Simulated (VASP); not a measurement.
Calculation: PBEsol GGA, VASP's PBE PAW potentials (set 64) (plane waves; VASP).

The input files of a VASP run:

### INCAR
```
# general
SYSTEM =Ba
PREC   =Accurate
ENCUT  =500
LREAL  =.False.
LASPH  =.True.

# electronic loop
EDIFF  =1E-6
NELM   =100
ALGO   =Normal
LMAXMIX=4

# smearing
ISMEAR =1
SIGMA  =0.1

# functional
GGA    =PS

# ions
IBRION =2
NSW    =40
ISIF   =3
EDIFFG =-0.02
PSTRESS=450

# output
LWAVE  =.False.
LCHARG =.False.
```

File KPOINTS:
```
Automatic mesh
0
G
14 14 14
0 0 0
```

**POSCAR**
```
Ba
1.0
 -1.7761772457   1.7761772457   1.7761772457
  1.7761772457  -1.7761772457   1.7761772457
  1.7761772457   1.7761772457  -1.7761772457
Ba
1
Cart
  0.0000000000   0.0000000000   0.0000000000
```

POTCAR, in this order: Ba_sv (PBE.64 set). Program: vasp_std.

What VASP printed:

File OSZICAR:
```
       N       E                     dE             d eps       ncg     rms          rms(c)
DAV:   1     0.446933338830E+02    0.44693E+02   -0.55046E+03  1880   0.102E+03
DAV:   2     0.447621076848E+00   -0.44246E+02   -0.43202E+02  2566   0.166E+02
DAV:   3    -0.319162500779E+00   -0.76678E+00   -0.75817E+00  2225   0.217E+01
DAV:   4    -0.326304572632E+00   -0.71421E-02   -0.71095E-02  2571   0.191E+00
DAV:   5    -0.326366958795E+00   -0.62386E-04   -0.62366E-04  2234   0.113E-01    0.141E+01
DAV:   6    -0.489640670872E-01    0.27740E+00   -0.26613E-01  2282   0.416E+00    0.737E+00
DAV:   7     0.530747226850E-01    0.10204E+00   -0.28106E-01  2685   0.414E+00    0.445E-01
DAV:   8     0.541320023952E-01    0.10573E-02   -0.32434E-03  2580   0.513E-01    0.180E-01
DAV:   9     0.540866957000E-01   -0.45307E-04   -0.55285E-05  2843   0.515E-02    0.275E-02
DAV:  10     0.541050158560E-01    0.18320E-04   -0.13794E-05  2741   0.392E-02    0.750E-03
DAV:  11     0.541047992023E-01   -0.21665E-06   -0.12585E-07  1159   0.299E-03
   1 F= 0.63494685E+01 E0= 0.63496148E+01  d E =0.634947E+01
```

File OUTCAR:
```
------------------------ aborting loop because EDIFF is reached ----------------------------------------
  FORCE on cell =-STRESS in cart. coord.  units (eV):
  Direction    XX          YY          ZZ          XY          YZ          ZX
  --------------------------------------------------------------------------------------
  Total        6.2925897      6.2925897      6.2925897     -0.0000000      0.0000000      0.0000000
  in kB      449.8017044    449.8017044    449.8017044     -0.0000000      0.0000000      0.0000000
  external PRESSURE =      -0.1982956 kB  Pullay stress =     450.0000000 kB
  volume of cell :       22.41
      direct lattice vectors                 reciprocal lattice vectors
    -1.776177246  1.776177246  1.776177246     0.000000000  0.281503437  0.281503437
     1.776177246 -1.776177246  1.776177246     0.281503437  0.000000000  0.281503437
     1.776177246  1.776177246 -1.776177246     0.281503437  0.281503437  0.000000000
 POSITION                                       TOTAL-FORCE (eV/Angst)
 -----------------------------------------------------------------------------------
      0.00000      0.00000      0.00000         0.000000      0.000000     -0.000000
 -----------------------------------------------------------------------------------
    total drift:                               -0.000000      0.000000      0.000000
  FREE ENERGIE OF THE ION-ELECTRON SYSTEM (eV)
  ---------------------------------------------------
  free  energy   TOTEN  =         0.0541047992 eV

  energy  without entropy=        0.0545435455  energy(sigma->0) =        0.05425105
  enthalpy is  TOTEN    =         6.3494685492 eV   P V=        6.2953637500

 reached required accuracy - stopping structural energy minimisation
```
(Selected blocks of OUTCAR.)

The crystal is elemental Ba, held in the bcc structure by symmetry. At this pressure bcc is hypothetical: real barium leaves it for other phases at much lower pressure. It was relaxed first under an external pressure of 45 GPa.
